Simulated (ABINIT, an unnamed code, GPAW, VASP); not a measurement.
# Code comparison for BPO4 (I-4, 6 atoms in the cell)

Self-consistent single point.

```
BPO4
1.0
   -2.13000     2.13000     3.26259
    2.13000    -2.13000     3.26259
    2.13000     2.13000    -3.26259
B P O
1 1 4
Direct
  0.25000   0.75000   0.50000
  0.00000   0.00000   0.00000
  0.26534   0.38482   0.39680
  0.61518   0.01198   0.88052
  0.98802   0.86854   0.60320
  0.13146   0.73466   0.11948
```

Shared settings, as the unnamed code writes them: kpoints.mp_grid.grid = 6 6 6; scf.occupations.method = fixed. Potentials and cutoffs stand in the table.

```tsv
code	model	pressure (GPa)	largest force (eV/Å)	gap on the mesh (eV)	cutoff
unnamed code	LDA (PW92), PAW files made with PBE	12.04	1.288	7.857	default
GPAW	LDA (Perdew-Wang 92), GPAW PAW datasets LDA (gpaw-data 1.0.1)	–	1.792	7.903	950 eV
VASP	LDA (PZ), VASP's LDA PAW potentials (set 64)	5.73	1.043	7.851	400 eV
ABINIT	LDA (PW92), norm-conserving pseudopotentials (PseudoDojo nc-sr-04 LDA standard)	10.84	1.002	7.924	42 Ha
```

A dash marks a value that a program does not give, or that is left out as unsure.

Gaps are read on the mesh.

The spread over the programs that give each value: pressure within 6.31 GPa; largest force within 0.790 eV/Å; gap on the mesh within 0.073 eV. The spread in force comes mostly from GPAW, whose value stands well above the other three (1.002 to 1.288 eV/Å). These rows don't show whether its datasets or its numerical settings cause this, so it is no measure of how far LDA forces differ between converged codes.

The unnamed code's pressure is given at a fixed set of plane waves, as the other plane-wave codes print theirs; with its correction for the finite basis it is 12.72 GPa (the shift of 0.68 GPa is only an estimate of the finite basis's effect on the pressure, not a test of convergence). The pressure of GPAW is left out: its cutoff lies under the one at which its stress was checked. The same LDA comes in different parametrisations, which differ slightly.

VASP's run is marked for a possible Pulay error in its stress at this cutoff; no cutoff test was made.

VASP ran the fixed occupations as a Gaussian smearing of 0.01 eV.

The starting cell comes from a database of computed structures (which also holds hypothetical and non-ambient phases and stackings), without a prior relaxation at this level. Its lattice was rescaled by a random factor within 2.5 % of one.

Left out of this page: CP2K, FLEUR and SIESTA (not drawn, or without a comparable value).

Keys are those of the unnamed code.
